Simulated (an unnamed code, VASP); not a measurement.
# MoS2: VASP beside the unnamed code, part 2 of 2

Wanted: the spread between two codes on one cell, functional and k mesh. The cell is taken from a series of runs on this material, whose earlier steps may have relaxed, scaled, displaced or heated it; both programs get it as it stands.

VASP 6.6.1 and the unnamed code.

So far: The structure; VASP: single point, PBE, pair 1; the unnamed code: single point, PBE, pair 1; Comparison; the unnamed code: single point, PBE, pair 2.

### 6. VASP: single point, PBE, pair 2

Level of this step: PBE, no spin polarisation; plane waves and PAW (Mo_sv, S) (VASP).

The same cell, functional and mesh now go to VASP, with its own data sets.

Input file INCAR:

```
SYSTEM = MoS2
PREC = Accurate
ENCUT = 400
EDIFF = 1E-06
NELM = 120
ISMEAR = 0
SIGMA = 0.01
LREAL = .FALSE.
ALGO = Normal
GGA = PE
NBANDS = 32
LASPH = .TRUE.
LORBIT = 11
LWAVE = .FALSE.
LCHARG = .FALSE.
ISIF = 2
LDIPOL = .TRUE.
IDIPOL = 3
DIPOL = 0.5 0.5 0.5
LVHAR = .TRUE.
GGA_COMPAT = .FALSE.
EFERMI = MIDGAP
NELMDL = -8
KPAR = 2
```

Input file POSCAR:

```
MoS2
1.0
    3.1517644627      0.0000000000      0.0000000000
   -1.5758822313      2.7295080914      0.0000000000
    0.0000000000      0.0000000000     41.6000000000
Mo S
2 4
Direct
    0.3333333333      0.6666666667      0.4271354801
    0.6666666666      0.3333333334      0.5728645199
    0.6666666666      0.3333333334      0.4647836221
    0.6666666666      0.3333333334      0.3894521398
    0.3333333333      0.6666666667      0.6105478602
    0.3333333333      0.6666666667      0.5352163779
```

Input file KPOINTS:

```
Automatic mesh
0
Gamma
12 12 1
0 0 0
```

The projector-augmented-wave data sets are Mo_sv and S (PBE family, release 64).

The run is started by

```sh
mpirun -np 2 vasp_std
```

Numbers of over 12 decimals in the logs are rounded to 6 here.

Output:

```text
[banner, memory and clock lines left out]
running    2 mpi-ranks, on    1 nodes
[...]
LDA part: xc-table for (Slater+PW92), standard interpolation
 POSCAR, INCAR and KPOINTS ok, starting setup
[...]
entering main loop
       N       E                     dE             d eps       ncg     rms          rms(c)
DAV:   1     0.394819582781E+03    0.39482E+03   -0.23846E+04  1592   0.106E+03
DAV:   2    -0.126747244457E+02   -0.40749E+03   -0.39990E+03  1656   0.281E+02
DAV:   3    -0.456918719989E+02   -0.33017E+02   -0.32749E+02  1528   0.773E+01
DAV:   4    -0.465119381541E+02   -0.82007E+00   -0.81510E+00  1584   0.127E+01
[...]
DAV:  26    -0.436139255175E+02   -0.24265E-05   -0.59227E-08   792   0.667E-04    0.325E-04
DAV:  27    -0.436139271714E+02   -0.16539E-05   -0.56629E-08   832   0.540E-04    0.801E-05
DAV:  28    -0.436139277952E+02   -0.62389E-06   -0.18967E-08   736   0.314E-04
   1 F= -.43613928E+02 E0= -.43613928E+02  d E =0.000000E+00
```

OUTCAR, selected parts (step 6):

```text
  Total        2.0601985      2.0601985      1.3039231      0.0000000      0.0000000      0.0000000
  in kB        9.2233391      9.2233391      5.8375565      0.0000000      0.0000000      0.0000000
  external PRESSURE =       8.0947449 kB  Pullay stress =       0.0000000 kB

 POSITION                                       TOTAL-FORCE (eV/Angst)
 -----------------------------------------------------------------------------------
     -0.00000      1.81967     17.76884        -0.000000      0.000000     -0.078366
      1.57588      0.90984     23.83116         0.000000     -0.000000      0.078366
      1.57588      0.90984     19.33500         0.000000     -0.000000     -0.028669
      1.57588      0.90984     16.20121         0.000000     -0.000000     -0.107515
     -0.00000      1.81967     25.39879        -0.000000      0.000000      0.107515
     -0.00000      1.81967     22.26500        -0.000000      0.000000      0.028669
 -----------------------------------------------------------------------------------
    total drift:                                0.000001     -0.000001     -0.000000

  FREE ENERGIE OF THE ION-ELECTRON SYSTEM (eV)
  ---------------------------------------------------
  free  energy   TOTEN  =       -43.6139277952 eV

  energy  without entropy=      -43.6139277952  energy(sigma->0) =      -43.61392780

[... 3 further parts left out ...]
[key lines of the parts left out:]
E-fermi :  -0.9902
```

### 7. Side by side

What differs besides the data sets and the points named for the pairs above, as far as they apply: fixed occupations in the unnamed code, narrow Gaussian smearing in VASP. Total energies have different zeros and are not compared.

Compared:

| quantity | unnamed code | VASP | difference |
| --- | --- | --- | --- |
| gap on the k mesh (eV) | 1.214 | 1.227 | -0.014 |

A gap on the mesh is an upper bound, since the band edges may lie between its points. Where the cell holds vacuum, a pressure given here is an average over it and none of the material.

### 8. VASP: single point, PBE, pair 3

With cell and atoms fixed, the geometry can't cause a difference; cores, projectors, grids and the points listed under the comparison can.

Edit INCAR of step 6 so:

```diff
@@ -5,4 +5,4 @@
 NELM = 120
-ISMEAR = 0
-SIGMA = 0.01
+ISMEAR = -1
+SIGMA = 0.02
 LREAL = .FALSE.
```

POSCAR is that of step 6.

Input file KPOINTS:

```
Automatic mesh
0
Gamma
9 9 1
0 0 0
```

The run is started by

```sh
mpirun -np 2 vasp_std
```

Output:

```text
[... set-up lines as in an earlier step ...]
 entering main loop
       N       E                     dE             d eps       ncg     rms          rms(c)
DAV:   1     0.405364022559E+03    0.40536E+03   -0.23654E+04   976   0.106E+03
DAV:   2    -0.122426181611E+02   -0.41761E+03   -0.41127E+03  1056   0.286E+02
DAV:   3    -0.457116627769E+02   -0.33469E+02   -0.33220E+02   968   0.776E+01
DAV:   4    -0.465111155289E+02   -0.79945E+00   -0.79444E+00   992   0.126E+01
[...]
DAV:  26    -0.436136204635E+02   -0.22569E-05   -0.46955E-08   528   0.590E-04    0.359E-04
DAV:  27    -0.436136222649E+02   -0.18014E-05   -0.62948E-08   544   0.561E-04    0.824E-05
DAV:  28    -0.436136228396E+02   -0.57471E-06   -0.16253E-08   488   0.309E-04
   1 F= -.43613623E+02 E0= -.43613623E+02  d E =-.208669E-14
```

Parts of OUTCAR (step 8):

```text
  Total        2.0595294      2.0595294      1.3048912      0.0000000      0.0000000     -0.0000000
  in kB        9.2203436      9.2203436      5.8418906      0.0000000      0.0000000     -0.0000000
  external PRESSURE =       8.0941926 kB  Pullay stress =       0.0000000 kB

 POSITION                                       TOTAL-FORCE (eV/Angst)
 -----------------------------------------------------------------------------------
     -0.00000      1.81967     17.76884         0.000000     -0.000000     -0.078271
      1.57588      0.90984     23.83116        -0.000000      0.000000      0.078271
      1.57588      0.90984     19.33500         0.000000      0.000000     -0.028453
      1.57588      0.90984     16.20121         0.000000     -0.000000     -0.107776
     -0.00000      1.81967     25.39879        -0.000000      0.000000      0.107776
     -0.00000      1.81967     22.26500         0.000000      0.000000      0.028453
 -----------------------------------------------------------------------------------
    total drift:                                0.000001     -0.000001     -0.000000

  FREE ENERGIE OF THE ION-ELECTRON SYSTEM (eV)
  ---------------------------------------------------
  free  energy   TOTEN  =       -43.6136228396 eV

  energy  without entropy=      -43.6136228396  energy(sigma->0) =      -43.61362284

[... 1 part as in an earlier step ...]

[... 2 further parts left out ...]
[key lines of the parts left out:]
E-fermi :  -0.9545
```

### 9. The unnamed code: single point, PBE, pair 3

The same cell, functional, mesh and smearing now go to the unnamed code, which takes its cutoff from its data sets.

The cell is taken from a series of runs on this material, whose earlier steps may have relaxed, scaled, displaced or heated it; both programs get it as it stands.

Input file input.yaml:

```yaml
crystal:
  lattice:
    - [3.1517644627, 0.0, 0.0]
    - [-1.5758822313, 2.7295080914, 0.0]
    - [0.0, 0.0, 41.6]
  atoms:
    - { symbol: Mo, position: [0.3333333333, 0.6666666667, 0.4271354801] }
    - { symbol: S, position: [0.6666666667, 0.3333333333, 0.4647836221] }
    - { symbol: S, position: [0.6666666667, 0.3333333333, 0.3894521398] }
    - { symbol: Mo, position: [0.6666666667, 0.3333333333, 0.5728645199] }
    - { symbol: S, position: [0.3333333333, 0.6666666667, 0.6105478602] }
    - { symbol: S, position: [0.3333333333, 0.6666666667, 0.5352163779] }
  periodic: [true, true, false]
kpoints:
  mp_grid: { grid: [9, 9, 1] }
  band_path:
    path:
      - [0, 0, 0]
      - [0.5, 0, 0]
      - [0.3333333333333, 0.3333333333333, 0]
      - [0, 0, 0]
    npoints: 10
hamiltonian:
  xc: pbe
scf:
  occupations: { method: fermi_dirac, width: 0.02 }
  n_extra_bands: 6
output:
  eigenvalues: true
  write_density: true
  write_potential: true
  elf: true
  volumetric_format: npy
```

The run is started by

```sh
dft run input.yaml --threads 3 --pin off --max-ram 92160MiB --backend cuda --devices 1 --max-vram 13GiB --events-out ev --progress --plain --runs-dir out
```

Output:

```text
[...]
GPUs: using 1 of 1 available (devices: 1).
[...]
GPU FFT provider: cuFFT
GPU libraries: cuBLAS 13.8.2, cuFFT 12.4.0, cuSOLVER 12.3.4
Crystal: 6 atoms, lattice volume = 357.875 Å³
Basis set: ecut = 420 eV, 6919 PW (Γ)
Bands: 32, of which v1, the nominal top of the filled ones, is band 26 counted from 1 (25 counted from 0)
Symmetry: 12 space group operations
[...]
k-points: 12 of 81
[...]
--- Band table (eV; the first three rows and the last of 12) ---
  k-point 0: bands = [... 22 lower, -7.3618, -7.2087, -6.1878, -5.4267, -3.1040, -3.1040, -3.0805, -3.0805, ... 2 higher]
  k-point 1: bands = [... 22 lower, -7.1944, -6.7828, -6.2257, -5.7057, -3.3175, -3.2844, -3.2798, -3.1388, ... 2 higher]
  k-point 2: bands = [... 22 lower, -7.3543, -6.9723, -6.5659, -6.4818, -3.8801, -3.5171, -3.5075, -3.3712, ... 2 higher]
  k-point 11: bands = [... 22 lower, -8.0710, -8.0710, -5.9817, -5.8822, -4.1393, -4.1393, -3.2096, -2.6221, ... 2 higher]
[key lines of the parts left out:]
SCF converged after 9 iterations
Free energy (F): -13525.547987 eV
Fermi energy:    -4.811568 eV
```

Run time: 10 s. Hardware: 1 × NVIDIA H100 80GB HBM3 (shared by up to 6 runs) with 3 threads of AMD EPYC 7R13 (Zen 3), shared host; peak memory 0.99 GiB.

### 10. Differences

Both answers:

| quantity | unnamed code | VASP | difference |
| --- | --- | --- | --- |
| gap on the k mesh (eV) | 1.285 | 1.299 | -0.014 |

A gap on the mesh is an upper bound, since the band edges may lie between its points. Where the cell holds vacuum, a pressure given here is an average over it and none of the material.

### 11. Summary of results

```
difference in gap on the k mesh (single point, PBE, pair 1) : -0.0042 eV
difference in gap on the k mesh (single point, PBE, pair 2) : -0.014 eV
difference in gap on the k mesh (single point, PBE, pair 3) : -0.014 eV
```

The difference in gap on the k mesh is -0.014 eV (single point, PBE, pair 3), within the 0.08 eV picked in this series as the mark of a large difference. Pairs 2 and 3 hold one cell, so they aren't independent. 4 further pairs of this series are not shown here. Such differences can come from data sets, numerical settings and the points named under the comparisons, not from the functional's error against experiment.

[Lines on the potential files, build, host, timing and source positions are cut from VASP's logs without a mark.]

[Logs are printed without paths, hosts, clocks, repeated set-up lines and the standing remarks that a program may print on its own settings, such as how far it seeks lower states.]

[Hosts, paths, dates, database ids (printed as entryN), source tags and the programs' standing remarks are cut or masked in the printed files.]

[VASP runs that did not converge can be left out without a line of their own.]
